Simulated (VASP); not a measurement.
Method: PBE GGA, VASP's PBE PAW potentials (set 64) (plane waves; VASP 6.6.1).

Input for VASP

### POSCAR
```
Ga36N35
1
    4.8683178927    -8.4321738171     0.0000000000
    4.8683178927     8.4321738171     0.0000000000
    0.0000000000     0.0000000000    10.5562839806
Ga N
36 35
Direct
  0.2222220000   0.1111110000   0.2500000000
  0.1111110000   0.2222220000   0.0000000000
  0.2222220000   0.1111110000   0.7500000000
  0.1111110000   0.2222220000   0.5000000000
  0.2222220000   0.4444440000   0.2500000000
  0.1111110000   0.5555560000   0.0000000000
  0.2222220000   0.4444440000   0.7500000000
  0.1111110000   0.5555560000   0.5000000000
  0.2222220000   0.7777780000   0.2500000000
  0.1111110000   0.8888890000   0.0000000000
  0.2222220000   0.7777780000   0.7500000000
  0.1111110000   0.8888890000   0.5000000000
  0.5555560000   0.1111110000   0.2500000000
  0.4444440000   0.2222220000   0.0000000000
  0.5555560000   0.1111110000   0.7500000000
  0.4421790000   0.2200230000   0.4968720000
  0.5545870000   0.4384080000   0.2463480000
  0.4444440000   0.5555560000   0.0000000000
  0.5555560000   0.4444440000   0.7500000000
  0.4395550000   0.5501220000   0.5034650000
  0.5555560000   0.7777780000   0.2500000000
  0.4444440000   0.8888890000   0.0000000000
  0.5555560000   0.7777780000   0.7500000000
  0.4444440000   0.8888890000   0.5000000000
  0.8888890000   0.1111110000   0.2500000000
  0.7777780000   0.2222220000   0.0000000000
  0.8888890000   0.1111110000   0.7500000000
  0.7777780000   0.2222220000   0.5000000000
  0.8888890000   0.4444440000   0.2500000000
  0.7777780000   0.5555560000   0.0000000000
  0.8888890000   0.4444440000   0.7500000000
  0.7760360000   0.5537090000   0.5038200000
  0.8888890000   0.7777780000   0.2500000000
  0.7777780000   0.8888890000   0.0000000000
  0.8888890000   0.7777780000   0.7500000000
  0.7777780000   0.8888890000   0.5000000000
  0.2239110000   0.1170520000   0.4344490000
  0.1111110000   0.2222220000   0.1885000000
  0.2222220000   0.1111110000   0.9385000000
  0.1111110000   0.2222220000   0.6885000000
  0.2174900000   0.4446560000   0.4347650000
  0.1111110000   0.5555560000   0.1885000000
  0.2222220000   0.4444440000   0.9385000000
  0.1111110000   0.5555560000   0.6885000000
  0.2222220000   0.7777780000   0.4385000000
  0.1111110000   0.8888890000   0.1885000000
  0.2222220000   0.7777780000   0.9385000000
  0.1111110000   0.8888890000   0.6885000000
  0.5574610000   0.1172660000   0.4349410000
  0.4427000000   0.2158220000   0.1881800000
  0.5555560000   0.1111110000   0.9385000000
  0.4463350000   0.2261090000   0.6891220000
  0.4452980000   0.5516620000   0.1931410000
  0.5555560000   0.4444440000   0.9385000000
  0.4492170000   0.5551140000   0.6884760000
  0.5615610000   0.7803130000   0.4357970000
  0.4444440000   0.8888890000   0.1885000000
  0.5555560000   0.7777780000   0.9385000000
  0.4444440000   0.8888890000   0.6885000000
  0.8888890000   0.1111110000   0.4385000000
  0.7777780000   0.2222220000   0.1885000000
  0.8888890000   0.1111110000   0.9385000000
  0.7777780000   0.2222220000   0.6885000000
  0.8895540000   0.4395230000   0.4346840000
  0.7842390000   0.5568250000   0.1885870000
  0.8888890000   0.4444440000   0.9385000000
  0.7728730000   0.5509890000   0.6918460000
  0.8844340000   0.7747180000   0.4387610000
  0.7777780000   0.8888890000   0.1885000000
  0.8888890000   0.7777780000   0.9385000000
  0.7777780000   0.8888890000   0.6885000000
```

KPOINTS:
```
Automatic
0
gamma
  1 1 1
```

INCAR:
```
SYSTEM = Ga36N35
PREC = Normal
ENCUT = 400
EDIFF = 1E-5
NELM = 100
ALGO = Fast
LREAL = Auto
LASPH = .TRUE.
ISMEAR = 0
SIGMA = 0.05
GGA = PE
LMAXMIX = 4
LWAVE = .FALSE.
LCHARG = .FALSE.
NELMIN = 4
ISYM = 0
NELECT = 280.0
IBRION = 2
ISIF = 2
NSW = 60
EDIFFG = -0.03
```

POTCAR, in this order: Ga N (PBE.64 set). Program: vasp_gam.

The run wrote:

### OSZICAR
```
...
RMM:   4    -0.432007469937E+03    0.17159E-03   -0.19816E-03   353   0.913E-02    0.373E-02
RMM:   5    -0.432007514884E+03   -0.44947E-04   -0.55125E-04   404   0.435E-02    0.223E-02
RMM:   6    -0.432007513681E+03    0.12029E-05   -0.58857E-05   305   0.173E-02
   3 F= -.43200751E+03 E0= -.43197735E+03  d E =-.347070E+00
       N       E                     dE             d eps       ncg     rms          rms(c)
DAV:   1    -0.432029882332E+03   -0.22367E-01   -0.56389E+00   368   0.617E+00    0.511E-01
RMM:   2    -0.432038380816E+03   -0.84985E-02   -0.11355E-01   352   0.759E-01    0.244E-01
RMM:   3    -0.432038671305E+03   -0.29049E-03   -0.16413E-02   379   0.269E-01    0.159E-01
RMM:   4    -0.432038226626E+03    0.44468E-03   -0.33644E-03   352   0.124E-01    0.564E-02
RMM:   5    -0.432038256998E+03   -0.30372E-04   -0.83826E-04   397   0.576E-02    0.317E-02
RMM:   6    -0.432038256310E+03    0.68867E-06   -0.17598E-04   365   0.261E-02    0.172E-02
RMM:   7    -0.432038258155E+03   -0.18457E-05   -0.32787E-05   247   0.119E-02
   4 F= -.43203826E+03 E0= -.43200849E+03  d E =-.307445E-01
       N       E                     dE             d eps       ncg     rms          rms(c)
DAV:   1    -0.432038264988E+03   -0.86787E-05   -0.22665E-03   400   0.125E-01    0.103E-02
RMM:   2    -0.432038268504E+03   -0.35152E-05   -0.50072E-05   284   0.168E-02    0.620E-03
RMM:   3    -0.432038268012E+03    0.49156E-06   -0.48597E-06   210   0.545E-03    0.377E-03
RMM:   4    -0.432038267671E+03    0.34120E-06   -0.17872E-06   206   0.274E-03
   5 F= -.43203827E+03 E0= -.43200849E+03  d E =-.307540E-01
       N       E                     dE             d eps       ncg     rms          rms(c)
DAV:   1    -0.432044090978E+03   -0.58230E-02   -0.10361E+00   368   0.265E+00    0.197E-01
RMM:   2    -0.432045531866E+03   -0.14409E-02   -0.18273E-02   352   0.301E-01    0.882E-02
RMM:   3    -0.432045665135E+03   -0.13327E-03   -0.27895E-03   379   0.111E-01    0.591E-02
RMM:   4    -0.432045610229E+03    0.54906E-04   -0.46855E-04   356   0.478E-02    0.207E-02
RMM:   5    -0.432045616302E+03   -0.60733E-05   -0.11577E-04   371   0.222E-02    0.976E-03
RMM:   6    -0.432045617150E+03   -0.84763E-06   -0.16736E-05   214   0.915E-03
   6 F= -.43204562E+03 E0= -.43201579E+03  d E =-.734948E-02
       N       E                     dE             d eps       ncg     rms          rms(c)
DAV:   1    -0.432046003936E+03   -0.38763E-03   -0.15622E-01   392   0.103E+00    0.774E-02
RMM:   2    -0.432046227074E+03   -0.22314E-03   -0.27861E-03   352   0.118E-01    0.347E-02
RMM:   3    -0.432046249359E+03   -0.22285E-04   -0.43449E-04   380   0.437E-02    0.233E-02
RMM:   4    -0.432046241729E+03    0.76295E-05   -0.72158E-05   343   0.188E-02
   7 F= -.43204624E+03 E0= -.43201640E+03  d E =-.797406E-02
       N       E                     dE             d eps       ncg     rms          rms(c)
DAV:   1    -0.432048236115E+03   -0.19868E-02   -0.68209E-01   368   0.215E+00    0.143E-01
RMM:   2    -0.432049122405E+03   -0.88629E-03   -0.11131E-02   352   0.234E-01    0.617E-02
RMM:   3    -0.432049234476E+03   -0.11207E-03   -0.18697E-03   384   0.895E-02    0.457E-02
RMM:   4    -0.432049198090E+03    0.36386E-04   -0.25961E-04   355   0.368E-02    0.183E-02
RMM:   5    -0.432049199605E+03   -0.15150E-05   -0.81315E-05   347   0.188E-02
   8 F= -.43204920E+03 E0= -.43201936E+03  d E =-.295788E-02
       N       E                     dE             d eps       ncg     rms          rms(c)
DAV:   1    -0.432049311132E+03   -0.11304E-03   -0.67396E-02   400   0.675E-01    0.464E-02
RMM:   2    -0.432049404355E+03   -0.93223E-04   -0.11368E-03   352   0.751E-02    0.205E-02
RMM:   3    -0.432049417891E+03   -0.13536E-04   -0.20028E-04   371   0.290E-02    0.153E-02
RMM:   4    -0.432049414577E+03    0.33141E-05   -0.26946E-05   232   0.120E-02
   9 F= -.43204941E+03 E0= -.43201957E+03  d E =-.317285E-02
       N       E                     dE             d eps       ncg     rms          rms(c)
DAV:   1    -0.432050273600E+03   -0.85571E-03   -0.34461E-01   368   0.154E+00    0.103E-01
RMM:   2    -0.432050752153E+03   -0.47855E-03   -0.58072E-03   352   0.169E-01    0.441E-02
RMM:   3    -0.432050816010E+03   -0.63857E-04   -0.10091E-03   390   0.648E-02    0.333E-02
RMM:   4    -0.432050794036E+03    0.21974E-04   -0.13596E-04   354   0.268E-02    0.119E-02
RMM:   5    -0.432050794494E+03   -0.45803E-06   -0.35371E-05   242   0.131E-02
  10 F= -.43205079E+03 E0= -.43202098E+03  d E =-.137992E-02
       N       E                     dE             d eps       ncg     rms          rms(c)
DAV:   1    -0.432050832176E+03   -0.38140E-04   -0.45263E-02   384   0.556E-01    0.385E-02
RMM:   2    -0.432050899104E+03   -0.66928E-04   -0.79440E-04   352   0.628E-02    0.167E-02
RMM:   3    -0.432050908754E+03   -0.96502E-05   -0.14150E-04   334   0.242E-02    0.127E-02
RMM:   4    -0.432050905970E+03    0.27841E-05   -0.19989E-05   214   0.103E-02
  11 F= -.43205091E+03 E0= -.43202110E+03  d E =-.149139E-02
       N       E                     dE             d eps       ncg     rms          rms(c)
DAV:   1    -0.432051232827E+03   -0.32407E-03   -0.23392E-01   368   0.126E+00    0.838E-02
RMM:   2    -0.432051541932E+03   -0.30911E-03   -0.38478E-03   352   0.141E-01    0.380E-02
RMM:   3    -0.432051588551E+03   -0.46618E-04   -0.70702E-04   394   0.543E-02    0.278E-02
RMM:   4    -0.432051573836E+03    0.14715E-04   -0.90350E-05   352   0.222E-02    0.931E-03
RMM:   5    -0.432051574064E+03   -0.22792E-06   -0.22295E-05   220   0.107E-02
  12 F= -.43205157E+03 E0= -.43202175E+03  d E =-.668093E-03
       N       E                     dE             d eps       ncg     rms          rms(c)
DAV:   1    -0.432051575358E+03   -0.15223E-05   -0.45752E-04   416   0.558E-02    0.498E-03
RMM:   2    -0.432051576409E+03   -0.10510E-05   -0.11485E-05   208   0.781E-03    0.251E-03
RMM:   3    -0.432051576552E+03   -0.14319E-06   -0.16424E-06   157   0.303E-03    0.174E-03
RMM:   4    -0.432051576554E+03   -0.17099E-08   -0.41970E-07   107   0.178E-03
  13 F= -.43205158E+03 E0= -.43202175E+03  d E =-.670584E-03
       N       E                     dE             d eps       ncg     rms          rms(c)
DAV:   1    -0.432051704566E+03   -0.12801E-03   -0.14642E-01   368   0.100E+00    0.686E-02
RMM:   2    -0.432051915216E+03   -0.21065E-03   -0.25262E-03   352   0.113E-01    0.298E-02
RMM:   3    -0.432051943221E+03   -0.28004E-04   -0.43198E-04   390   0.425E-02    0.215E-02
RMM:   4    -0.432051934185E+03    0.90353E-05   -0.56420E-05   331   0.175E-02
  14 F= -.43205193E+03 E0= -.43202212E+03  d E =-.357631E-03
       N       E                     dE             d eps       ncg     rms          rms(c)
DAV:   1    -0.432051936357E+03    0.68631E-05   -0.80026E-04   416   0.746E-02    0.519E-03
RMM:   2    -0.432051937360E+03   -0.10024E-05   -0.14059E-05   209   0.842E-03    0.230E-03
RMM:   3    -0.432051937369E+03   -0.86620E-08   -0.12823E-06   170   0.275E-03    0.141E-03
RMM:   4    -0.432051937289E+03    0.79912E-07   -0.13172E-07    59   0.139E-03
  15 F= -.43205194E+03 E0= -.43202212E+03  d E =-.360735E-03
       N       E                     dE             d eps       ncg     rms          rms(c)
DAV:   1    -0.432051929758E+03    0.76101E-05   -0.79578E-02   368   0.738E-01    0.518E-02
RMM:   2    -0.432052048212E+03   -0.11845E-03   -0.14106E-03   352   0.849E-02    0.229E-02
RMM:   3    -0.432052063431E+03   -0.15219E-04   -0.23938E-04   389   0.318E-02    0.164E-02
RMM:   4    -0.432052058287E+03    0.51449E-05   -0.33009E-05   244   0.134E-02
  16 F= -.43205206E+03 E0= -.43202224E+03  d E =-.120998E-03
```

OUTCAR:
```
------------------------ aborting loop because EDIFF is reached ----------------------------------------
  FORCE on cell =-STRESS in cart. coord.  units (eV):
  Direction    XX          YY          ZZ          XY          YZ          ZX
  --------------------------------------------------------------------------------------
  Total      -36.5412472    -36.1471140    -38.0468443     -0.0728142      0.0261224      0.0211539
  in kB      -67.5514085    -66.8228002    -70.3347072     -0.1346068      0.0482907      0.0391058
  external PRESSURE =     -68.2363053 kB  Pullay stress =       0.0000000 kB
  volume of cell :      866.68
      direct lattice vectors                 reciprocal lattice vectors
     4.868317893 -8.432173817  0.000000000     0.102704879 -0.059296690  0.000000000
     4.868317893  8.432173817  0.000000000     0.102704879  0.059296690  0.000000000
     0.000000000  0.000000000 10.556283981     0.000000000  0.000000000  0.094730305
  FREE ENERGIE OF THE ION-ELECTRON SYSTEM (eV)
  ---------------------------------------------------
  free  energy   TOTEN  =      -432.0520582865 eV

  energy  without entropy=     -431.9924254645  energy(sigma->0) =     -432.02224188

 reached required accuracy - stopping structural energy minimisation
```
(Selected blocks of OUTCAR.)

**CONTCAR**
```
Ga36N35
   1.00000000000000
     4.8683178927000004   -8.4321738171000007    0.0000000000000000
     4.8683178927000004    8.4321738171000007    0.0000000000000000
     0.0000000000000000    0.0000000000000000   10.5562839805999999
  Ga              N
    36    35
Direct
     0.2213608756599514    0.1103109180887105    0.2501295335482162
     0.1111782741766987    0.2220790731343886    0.0001027037652493
     0.2220770325418121    0.1109230311123499    0.7496804154564073
     0.1102343137119468    0.2215846990300732    0.5006484843363831
     0.2215111127113885    0.4434279312289368    0.2502051729673626
     0.1111680617023647    0.5555116455578802    0.0006260770644254
     0.2219068905168698    0.4442253102441931    0.7501408494522067
     0.1112647662545557    0.5557973231840615    0.5004197142572275
     0.2222030064155343    0.7773455404817631    0.2506627371875088
     0.1111538286734188    0.8888163327334344    0.0004995874314156
     0.2221655345821645    0.7777759638023999    0.7505168481555982
     0.1113491039696092    0.8885962833870512    0.5002901097373106
     0.5560095294647218    0.1102098912167962    0.2500919375012294
     0.4444499762753990    0.2219882726744319    0.9997230727928687
     0.5555727169271869    0.1109063822470192    0.7497187869923814
     0.4438720109552393    0.2208349479259344    0.4997914217705011
     0.5556646057720224    0.4436446190825124    0.2439149027300295
     0.4444868406711862    0.5553208008967245    0.0001050460709325
     0.5555075888314887    0.4441453847758235    0.7507716509932296
     0.4431418092238307    0.5563814802073997    0.5006295625731813
     0.5559892191483741    0.7780074008238630    0.2502439226581075
     0.4444480994518758    0.8888137635693002    0.0004927063748883
     0.5555096797142576    0.7777810895452411    0.7501801200880763
     0.4438980010592494    0.8885845478189009    0.5003867710690765
     0.8888746407422112    0.1106151799990647    0.2504816698797607
     0.7777141904560988    0.2220320420932570    0.0001002643194510
     0.8887609015269171    0.1108901866853507    0.7505117435164061
     0.7781137693167620    0.2215877685995322    0.5005092314335744
     0.8893078777599468    0.4433445796413577    0.2501529854031810
     0.7777910204811984    0.5553252165697234    0.9999076325045256
     0.8890107716755380    0.4442149784588756    0.7499240636603134
     0.7796806637820555    0.5562200023940496    0.5002358254304867
     0.8891962237051333    0.7779971223392079    0.2502122847003087
     0.7777678487470318    0.8886726438047494    0.0003435719042974
     0.8889354812567705    0.7777222989561441    0.7500301059096790
     0.7779433641890175    0.8892781459508777    0.5006708093312261
     0.2231759927112881    0.1125545622347467    0.4379690060277418
     0.1110065681053490    0.2217404733305678    0.1876740906666234
     0.2228700007466132    0.1111689365422143    0.9377818220111270
     0.1108737198807640    0.2220541156018134    0.6883335977846363
     0.2231595885295027    0.4436563528696584    0.4380682408453047
     0.1111309531623968    0.5549441403111184    0.1883213221654000
     0.2228906237150015    0.4447861102959339    0.9381659551671058
     0.1110282330170045    0.5553443827929527    0.6882597886239066
     0.2221438180960274    0.7775684534676309    0.4382184155259132
     0.1110135829369698    0.8885654425003296    0.1882158731437784
     0.2222232509416295    0.7776524836118174    0.9381790424962724
     0.1109800808298132    0.8888637329918342    0.6880900041214114
     0.5561487840998444    0.1125252263851629    0.4379300144206145
     0.4445916786597481    0.2219938161374472    0.1895354039535027
     0.5551854115896935    0.1111465833689496    0.9378124140780877
     0.4451445957556269    0.2235212719792335    0.6868863093034079
     0.4448425205823590    0.5547329842307642    0.1899079800004917
     0.5556073384471223    0.4442229183498838    0.9388521306055475
     0.4450353174690577    0.5546647856097662    0.6875279900175226
     0.5559125102733766    0.7765323009404583    0.4381089535720259
     0.4445780404188455    0.8884223678775254    0.1881856433670718
     0.5551344076750456    0.7769247735683906    0.9382249070187643
     0.4445193258818355    0.8888060369817009    0.6882151744758447
     0.8887573241569592    0.1106956393990989    0.4380841292415902
     0.7777734786203794    0.2216408689725962    0.1876374066915361
     0.8889070825555219    0.1108844139314571    0.9380019120181323
     0.7778196198698979    0.2219897880536863    0.6882326901095094
     0.8873598203699659    0.4435894218219039    0.4379565513732179
     0.7774281277274118    0.5547560700804788    0.1897374472060041
     0.8887192532046067    0.4446606040481447    0.9380108688536558
     0.7763587184519843    0.5546439510483044    0.6872221872872976
     0.8872326187158825    0.7764864162522196    0.4380211993608286
     0.7777741567362677    0.8884095668251989    0.1878394038158510
     0.8887235768853651    0.7769508161409761    0.9381152656401315
     0.7777162471310132    0.8887423931846624    0.6883785360430582
```

At this cut-off the stress carries a Pulay error, which pulls relaxed volumes low. The cell is charged, with a uniform compensating background, and no charge correction is applied: its total energy and pressure depend on where the zero of the potential is set, so the large negative pressure is no measure of real strain in the crystal. The supercell is sampled at Γ alone, which is coarse: total energies, pressure and levels can be off, energies of defects by several tenths of an eV.

The cell is a supercell with a defect, built from GaN (wurtzite): vac_N, charge +3. That is the charge of the cell, not of the vacancy: the vacancy's own level stays filled, and two holes sit in the top of the valence band, where two levels are about half filled. The run thus describes a +1 vacancy with two band holes, not a true +3 vacancy. The run is not spin-polarised, so no state with unpaired spins was tried.
